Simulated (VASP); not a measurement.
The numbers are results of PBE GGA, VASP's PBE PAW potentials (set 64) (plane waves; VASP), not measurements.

VASP input:

### INCAR
```
# general
SYSTEM   =  Zn36FO35
PREC     =  Normal
ENCUT    =  400
LREAL    =  Auto   # projection in real space or not
LASPH    =  .TRUE.
ISYM     =  0
NELECT   =  648.0

# electronic loop
EDIFF    =  1E-5   # SCF stop (eV)
NELM     =  100
NELMIN   =  4
ALGO     =  Fast   # Davidson, then RMM-DIIS
LMAXMIX  =  4

# smearing
ISMEAR   =  0   # Gaussian
SIGMA    =  0.05   # width (eV)

# functional
GGA      =  PE

# ions
IBRION   =  2   # conjugate gradients
NSW      =  60   # most ionic steps
ISIF     =  2
EDIFFG   =  -0.03   # ionic stop

# output
LWAVE    =  .TRUE.
LCHARG   =  .FALSE.
```

### POSCAR
```
Zn36FO35
1
    4.9323206973    -8.5430314063     0.0000000000
    4.9323206973     8.5430314063     0.0000000000
    0.0000000000     0.0000000000    10.5847754337
Zn O F
36 35 1
Direct
  0.2222220000   0.1111110000   0.2500000000
  0.1111110000   0.2222220000   0.0000000000
  0.2222220000   0.1111110000   0.7500000000
  0.1111110000   0.2222220000   0.5000000000
  0.2222220000   0.4444440000   0.2500000000
  0.1111110000   0.5555560000   0.0000000000
  0.2222220000   0.4444440000   0.7500000000
  0.1111110000   0.5555560000   0.5000000000
  0.2222220000   0.7777780000   0.2500000000
  0.1111110000   0.8888890000   0.0000000000
  0.2222220000   0.7777780000   0.7500000000
  0.1111110000   0.8888890000   0.5000000000
  0.5555560000   0.1111110000   0.2500000000
  0.4444440000   0.2222220000   0.0000000000
  0.5555560000   0.1111110000   0.7500000000
  0.4399390000   0.2204020000   0.5044640000
  0.5571130000   0.4459570000   0.2461390000
  0.4444440000   0.5555560000   0.0000000000
  0.5555560000   0.4444440000   0.7500000000
  0.4409530000   0.5487960000   0.4999970000
  0.5555560000   0.7777780000   0.2500000000
  0.4444440000   0.8888890000   0.0000000000
  0.5555560000   0.7777780000   0.7500000000
  0.4444440000   0.8888890000   0.5000000000
  0.8888890000   0.1111110000   0.2500000000
  0.7777780000   0.2222220000   0.0000000000
  0.8888890000   0.1111110000   0.7500000000
  0.7777780000   0.2222220000   0.5000000000
  0.8888890000   0.4444440000   0.2500000000
  0.7777780000   0.5555560000   0.0000000000
  0.8888890000   0.4444440000   0.7500000000
  0.7833130000   0.5577550000   0.5017250000
  0.8888890000   0.7777780000   0.2500000000
  0.7777780000   0.8888890000   0.0000000000
  0.8888890000   0.7777780000   0.7500000000
  0.7777780000   0.8888890000   0.5000000000
  0.2222220000   0.1111110000   0.4410000000
  0.1111110000   0.2222220000   0.1910000000
  0.2222220000   0.1111110000   0.9410000000
  0.1111110000   0.2222220000   0.6910000000
  0.2222220000   0.4444440000   0.4410000000
  0.1111110000   0.5555560000   0.1910000000
  0.2222220000   0.4444440000   0.9410000000
  0.1111110000   0.5555560000   0.6910000000
  0.2222220000   0.7777780000   0.4410000000
  0.1111110000   0.8888890000   0.1910000000
  0.2222220000   0.7777780000   0.9410000000
  0.1111110000   0.8888890000   0.6910000000
  0.5555560000   0.1111110000   0.4410000000
  0.4444440000   0.2222220000   0.1910000000
  0.5555560000   0.1111110000   0.9410000000
  0.4444440000   0.2222220000   0.6910000000
  0.4444440000   0.5555560000   0.1910000000
  0.5555560000   0.4444440000   0.9410000000
  0.4444440000   0.5555560000   0.6910000000
  0.5555560000   0.7777780000   0.4410000000
  0.4444440000   0.8888890000   0.1910000000
  0.5555560000   0.7777780000   0.9410000000
  0.4444440000   0.8888890000   0.6910000000
  0.8888890000   0.1111110000   0.4410000000
  0.7777780000   0.2222220000   0.1910000000
  0.8888890000   0.1111110000   0.9410000000
  0.7777780000   0.2222220000   0.6910000000
  0.8888890000   0.4444440000   0.4410000000
  0.7777780000   0.5555560000   0.1910000000
  0.8888890000   0.4444440000   0.9410000000
  0.7777780000   0.5555560000   0.6910000000
  0.8888890000   0.7777780000   0.4410000000
  0.7777780000   0.8888890000   0.1910000000
  0.8888890000   0.7777780000   0.9410000000
  0.7777780000   0.8888890000   0.6910000000
  0.5579820000   0.4449110000   0.4448910000
```

File KPOINTS:
```
Automatic mesh
0
Gamma
1 1 1
0 0 0
```

POTCAR, in this order: Zn O F (PBE.64 set). Program: vasp_gam.

Output

OSZICAR:
```
...
RMM:  10    -0.319351980822E+03   -0.13395E-05   -0.21256E-05   488   0.838E-03
   2 F= -.31935198E+03 E0= -.31935198E+03  d E =-.655304E+00
       N       E                     dE             d eps       ncg     rms          rms(c)
DAV:   1    -0.319359925348E+03   -0.79459E-02   -0.96040E+00   864   0.541E+00    0.502E-01
RMM:   2    -0.319368458518E+03   -0.85332E-02   -0.11964E-01   781   0.736E-01    0.489E-01
RMM:   3    -0.319368370600E+03    0.87918E-04   -0.12783E-02   785   0.247E-01    0.271E-01
RMM:   4    -0.319367719763E+03    0.65084E-03   -0.22485E-03   803   0.104E-01    0.193E-01
RMM:   5    -0.319367456703E+03    0.26306E-03   -0.11589E-03   773   0.620E-02    0.372E-02
RMM:   6    -0.319367458530E+03   -0.18265E-05   -0.24680E-04   735   0.264E-02    0.307E-02
RMM:   7    -0.319367456884E+03    0.16455E-05   -0.68580E-05   624   0.177E-02
   3 F= -.31936746E+03 E0= -.31936746E+03  d E =-.670780E+00
       N       E                     dE             d eps       ncg     rms          rms(c)
DAV:   1    -0.319390728012E+03   -0.23269E-01   -0.40095E+01   792   0.117E+01    0.120E+00
RMM:   2    -0.319461671700E+03   -0.70944E-01   -0.80980E-01   779   0.187E+00    0.749E-01
RMM:   3    -0.319465443803E+03   -0.37721E-02   -0.98903E-02   779   0.687E-01    0.420E-01
RMM:   4    -0.319464750426E+03    0.69338E-03   -0.13313E-02   795   0.278E-01    0.239E-01
RMM:   5    -0.319464250792E+03    0.49963E-03   -0.32585E-03   777   0.138E-01    0.111E-01
RMM:   6    -0.319464287908E+03   -0.37116E-04   -0.11488E-03   777   0.583E-02    0.422E-02
RMM:   7    -0.319464264474E+03    0.23434E-04   -0.15108E-04   724   0.257E-02    0.235E-02
RMM:   8    -0.319464270621E+03   -0.61468E-05   -0.67379E-05   628   0.132E-02
   4 F= -.31946427E+03 E0= -.31946427E+03  d E =-.968137E-01
       N       E                     dE             d eps       ncg     rms          rms(c)
DAV:   1    -0.319450825664E+03    0.13439E-01   -0.17839E+01   816   0.774E+00    0.781E-01
RMM:   2    -0.319482329176E+03   -0.31504E-01   -0.35878E-01   781   0.123E+00    0.499E-01
RMM:   3    -0.319483967314E+03   -0.16381E-02   -0.43350E-02   783   0.449E-01    0.277E-01
RMM:   4    -0.319483645741E+03    0.32157E-03   -0.56466E-03   791   0.178E-01    0.160E-01
RMM:   5    -0.319483425704E+03    0.22004E-03   -0.14253E-03   776   0.909E-02    0.750E-02
RMM:   6    -0.319483445271E+03   -0.19568E-04   -0.50868E-04   774   0.388E-02    0.291E-02
RMM:   7    -0.319483434316E+03    0.10956E-04   -0.69364E-05   635   0.172E-02    0.163E-02
RMM:   8    -0.319483438059E+03   -0.37430E-05   -0.31351E-05   540   0.900E-03
   5 F= -.31948344E+03 E0= -.31948344E+03  d E =-.115981E+00
       N       E                     dE             d eps       ncg     rms          rms(c)
DAV:   1    -0.319486617456E+03   -0.31831E-02   -0.10140E+01   816   0.589E+00    0.499E-01
RMM:   2    -0.319499906495E+03   -0.13289E-01   -0.15340E-01   782   0.812E-01    0.339E-01
RMM:   3    -0.319500412666E+03   -0.50617E-03   -0.18203E-02   793   0.293E-01    0.185E-01
RMM:   4    -0.319500183640E+03    0.22903E-03   -0.23857E-03   784   0.117E-01    0.116E-01
RMM:   5    -0.319500046297E+03    0.13734E-03   -0.71500E-04   777   0.604E-02    0.406E-02
RMM:   6    -0.319500051674E+03   -0.53769E-05   -0.23642E-04   765   0.266E-02    0.216E-02
RMM:   7    -0.319500049393E+03    0.22805E-05   -0.47787E-05   560   0.138E-02
   6 F= -.31950005E+03 E0= -.31950005E+03  d E =-.166113E-01
       N       E                     dE             d eps       ncg     rms          rms(c)
DAV:   1    -0.319499884804E+03    0.16687E-03   -0.91510E-01   848   0.177E+00    0.149E-01
RMM:   2    -0.319501117871E+03   -0.12331E-02   -0.14188E-02   781   0.247E-01    0.102E-01
RMM:   3    -0.319501164922E+03   -0.47051E-04   -0.16812E-03   785   0.889E-02    0.571E-02
RMM:   4    -0.319501142977E+03    0.21945E-04   -0.22461E-04   761   0.359E-02    0.359E-02
RMM:   5    -0.319501130239E+03    0.12738E-04   -0.70205E-05   679   0.189E-02    0.125E-02
RMM:   6    -0.319501131088E+03   -0.84881E-06   -0.23242E-05   505   0.828E-03
   7 F= -.31950113E+03 E0= -.31950113E+03  d E =-.176930E-01
       N       E                     dE             d eps       ncg     rms          rms(c)
DAV:   1    -0.319500710069E+03    0.42017E-03   -0.20538E+00   816   0.274E+00    0.244E-01
RMM:   2    -0.319504474221E+03   -0.37642E-02   -0.41824E-02   785   0.417E-01    0.167E-01
RMM:   3    -0.319504626099E+03   -0.15188E-03   -0.50070E-03   791   0.155E-01    0.889E-02
RMM:   4    -0.319504577754E+03    0.48346E-04   -0.56129E-04   780   0.566E-02    0.611E-02
RMM:   5    -0.319504543066E+03    0.34687E-04   -0.17280E-04   760   0.296E-02    0.240E-02
RMM:   6    -0.319504545338E+03   -0.22714E-05   -0.61503E-05   653   0.138E-02
   8 F= -.31950455E+03 E0= -.31950455E+03  d E =-.341425E-02
       N       E                     dE             d eps       ncg     rms          rms(c)
DAV:   1    -0.319503602898E+03    0.94017E-03   -0.65020E-01   816   0.155E+00    0.139E-01
RMM:   2    -0.319504829664E+03   -0.12268E-02   -0.13611E-02   785   0.238E-01    0.957E-02
RMM:   3    -0.319504876538E+03   -0.46874E-04   -0.16126E-03   791   0.882E-02    0.517E-02
RMM:   4    -0.319504860668E+03    0.15870E-04   -0.18699E-04   764   0.329E-02    0.350E-02
RMM:   5    -0.319504849594E+03    0.11074E-04   -0.57789E-05   667   0.173E-02    0.139E-02
RMM:   6    -0.319504850417E+03   -0.82384E-06   -0.20607E-05   496   0.793E-03
   9 F= -.31950485E+03 E0= -.31950485E+03  d E =-.371933E-02
       N       E                     dE             d eps       ncg     rms          rms(c)
DAV:   1    -0.319503339212E+03    0.15104E-02   -0.13169E+00   808   0.221E+00    0.188E-01
RMM:   2    -0.319506024787E+03   -0.26856E-02   -0.28515E-02   786   0.336E-01    0.123E-01
RMM:   3    -0.319506137271E+03   -0.11248E-03   -0.32715E-03   796   0.125E-01    0.659E-02
RMM:   4    -0.319506120875E+03    0.16396E-04   -0.33744E-04   779   0.439E-02    0.476E-02
RMM:   5    -0.319506104827E+03    0.16047E-04   -0.90220E-05   709   0.221E-02    0.199E-02
RMM:   6    -0.319506106774E+03   -0.19470E-05   -0.28205E-05   520   0.987E-03
  10 F= -.31950611E+03 E0= -.31950611E+03  d E =-.125636E-02
       N       E                     dE             d eps       ncg     rms          rms(c)
DAV:   1    -0.319505421482E+03    0.68335E-03   -0.34485E-01   856   0.113E+00    0.978E-02
RMM:   2    -0.319506136706E+03   -0.71522E-03   -0.75960E-03   787   0.173E-01    0.655E-02
RMM:   3    -0.319506166247E+03   -0.29541E-04   -0.87169E-04   798   0.647E-02    0.352E-02
RMM:   4    -0.319506161569E+03    0.46780E-05   -0.90993E-05   714   0.229E-02
  11 F= -.31950616E+03 E0= -.31950616E+03  d E =-.131115E-02
       N       E                     dE             d eps       ncg     rms          rms(c)
DAV:   1    -0.319506098619E+03    0.67629E-04   -0.34915E-02   840   0.361E-01    0.280E-02
RMM:   2    -0.319506179933E+03   -0.81315E-04   -0.85063E-04   783   0.594E-02    0.135E-02
RMM:   3    -0.319506184585E+03   -0.46523E-05   -0.10158E-04   717   0.222E-02    0.916E-03
RMM:   4    -0.319506184386E+03    0.19989E-06   -0.11135E-05   441   0.850E-03
  12 F= -.31950618E+03 E0= -.31950618E+03  d E =-.133397E-02
       N       E                     dE             d eps       ncg     rms          rms(c)
DAV:   1    -0.319506140008E+03    0.44577E-04   -0.42145E-01   808   0.124E+00    0.102E-01
RMM:   2    -0.319506796526E+03   -0.65652E-03   -0.72654E-03   785   0.175E-01    0.725E-02
RMM:   3    -0.319506820784E+03   -0.24258E-04   -0.84081E-04   786   0.633E-02    0.387E-02
RMM:   4    -0.319506812780E+03    0.80040E-05   -0.94195E-05   718   0.228E-02
  13 F= -.31950681E+03 E0= -.31950681E+03  d E =-.628394E-03
```

### OUTCAR
```
------------------------ aborting loop because EDIFF is reached ----------------------------------------
  FORCE on cell =-STRESS in cart. coord.  units (eV):
  Direction    XX          YY          ZZ          XY          YZ          ZX
  --------------------------------------------------------------------------------------
  Total      -25.6677596    -25.1917422    -29.5086484     -0.0016438     -0.0123315     -0.0116429
  in kB      -46.1024060    -45.2474212    -53.0011078     -0.0029524     -0.0221488     -0.0209121
  external PRESSURE =     -48.1169784 kB  Pullay stress =       0.0000000 kB
  volume of cell :      892.02
      direct lattice vectors                 reciprocal lattice vectors
     4.932320697 -8.543031406  0.000000000     0.101372159 -0.058527234  0.000000000
     4.932320697  8.543031406  0.000000000     0.101372159  0.058527234  0.000000000
     0.000000000  0.000000000 10.584775434     0.000000000  0.000000000  0.094475316
  FREE ENERGIE OF THE ION-ELECTRON SYSTEM (eV)
  ---------------------------------------------------
  free  energy   TOTEN  =      -319.5068127797 eV

  energy  without entropy=     -319.5068127797  energy(sigma->0) =     -319.50681278

 reached required accuracy - stopping structural energy minimisation
```
(Selected blocks of OUTCAR.)

**CONTCAR**
```
Zn36FO35
   1.00000000000000
     4.9323206972999998   -8.5430314063000008    0.0000000000000000
     4.9323206972999998    8.5430314063000008    0.0000000000000000
     0.0000000000000000    0.0000000000000000   10.5847754337000008
  Zn              O               F
    36    35     1
Direct
     0.2207453530486714    0.1105953436977064    0.2492399748666468
     0.1103341950532868    0.2218526086821856    0.0007198924350632
     0.2202367188912082    0.1103284349389415    0.7524828449296648
     0.1090147925729876    0.2210337604877154    0.5018216830201849
     0.2205613580022447    0.4434196289806647    0.2490340382201507
     0.1114948571460119    0.5562604710342273    0.0007919797463727
     0.2204283745937111    0.4433267236055971    0.7523050800631255
     0.1114713805907373    0.5554847926241672    0.5007893905490579
     0.2222813673998651    0.7778164436946925    0.2503687521371587
     0.1114728429463406    0.8885466406572299    0.0009364197055345
     0.2222628338012906    0.7778101507499274    0.7509864360281139
     0.1112629618830233    0.8889379532038236    0.5008207851685219
     0.5564175512573079    0.1104586031930908    0.2493987465173270
     0.4433904450659507    0.2200039959675244    0.9992923630247696
     0.5566435998811610    0.1101922491300890    0.7524341901798202
     0.4327436750633677    0.1988574044629238    0.5075337415335995
     0.5558464858171340    0.4445400206952848    0.2301835748957134
     0.4433873969718235    0.5567418545866842    0.9993798543412779
     0.5557999665080580    0.4445401901488757    0.7527066260608332
     0.4329827837903894    0.5663178254154461    0.5068827242897574
     0.5564402037367225    0.7793243150308063    0.2492662218843999
     0.4438629955698796    0.8885594635265976    0.0009672238277665
     0.5564693252232494    0.7793674457526931    0.7521801502287667
     0.4442817924307705    0.8884977533784353    0.5008692014108933
     0.8887131282662453    0.1109605788779405    0.2500908733476707
     0.7780853616423525    0.2218098955946553    0.0008652583547629
     0.8888284409428163    0.1110697943492915    0.7511921115480433
     0.7784273628119566    0.2213171192315197    0.5018692819384086
     0.8897721104708927    0.4435372009006129    0.2491881236248404
     0.7800975646973470    0.5567141056842227    0.9992769433881521
     0.8898271062391044    0.4432720251948450    0.7523881443734675
     0.8013851934282353    0.5672245894388951    0.5073113789842126
     0.8897269902319555    0.7795448283562462    0.2491764446810888
     0.7780106292700438    0.8895166251423479    0.0007358180885240
     0.8897652873501914    0.7797866822437240    0.7523880098037716
     0.7783362421718901    0.8901468471992667    0.5018605271952266
     0.2216377026062505    0.1116469932320456    0.4393903416327306
     0.1108287968944192    0.2220254218772704    0.1901724357516428
     0.2219143755779753    0.1109243630923311    0.9409247629443633
     0.1111570349277432    0.2222367612793104    0.6904703947720555
     0.2215697367004109    0.4429116469431044    0.4392097877186179
     0.1114130011847247    0.5559614758575694    0.1903573663087958
     0.2219712398929754    0.4443068442374451    0.9407845920412600
     0.1111807868854861    0.5554970418861435    0.6896926094827510
     0.2221962371404913    0.7776597101001919    0.4403395182971255
     0.1114220211135589    0.8888767536298705    0.1904947636184589
     0.2223005320836454    0.7778126895743086    0.9399267776682715
     0.1111343079906345    0.8889928449646347    0.6897016948100729
     0.5564498452224528    0.1113423565521623    0.4395041284553370
     0.4441076679659227    0.2214767196023059    0.1912136594674923
     0.5556962360377292    0.1108555205870300    0.9408682378934746
     0.4446136762652476    0.2225804847815222    0.6914396742465817
     0.4441139229768863    0.5559043023042848    0.1912822298002093
     0.5556535963997461    0.4445129082872921    0.9424753555685222
     0.4446369172533783    0.5551499782150399    0.6909679576758446
     0.5564615336082303    0.7778998046697246    0.4393737965485246
     0.4441986362755811    0.8887817975203813    0.1905278437162749
     0.5556413546013018    0.7780289502500976    0.9406665174545396
     0.4445059941850766    0.8888718630011808    0.6896808004780324
     0.8884256828550157    0.1107161049207225    0.4397391388525314
     0.7777302837007415    0.2221372934332801    0.1903173062162847
     0.8888361195799145    0.1110571647329575    0.9401299377725498
     0.7776531501709174    0.2222954894166923    0.6904972922498114
     0.8886290501027247    0.4432558838322578    0.4393658484643174
     0.7788873843392895    0.5561164744673543    0.1911768067262357
     0.8891305002922389    0.4442639266711690    0.9408292632319540
     0.7776334226901983    0.5554559240902389    0.6912590442362962
     0.8885508637610346    0.7784002569502603    0.4393504723272002
     0.7777332959677881    0.8889027410108553    0.1901894717167469
     0.8891491692907743    0.7781594737374181    0.9408169621618147
     0.7776084547754268    0.8886445201313038    0.6904804377699423
     0.5559407939158528    0.4442221483013443    0.4408639615307325
```

At this cut-off the stress carries a Pulay error, which pulls relaxed volumes low. The cell is charged, with a uniform compensating background. The supercell is sampled at Γ alone, which is coarse: total energies, pressure and levels can be off, energies of defects by several tenths of an eV.

The cell is a supercell with a defect, built from ZnO (wurtzite): F_O, charge +1. The run is not spin-polarised, so no state with unpaired spins was tried.
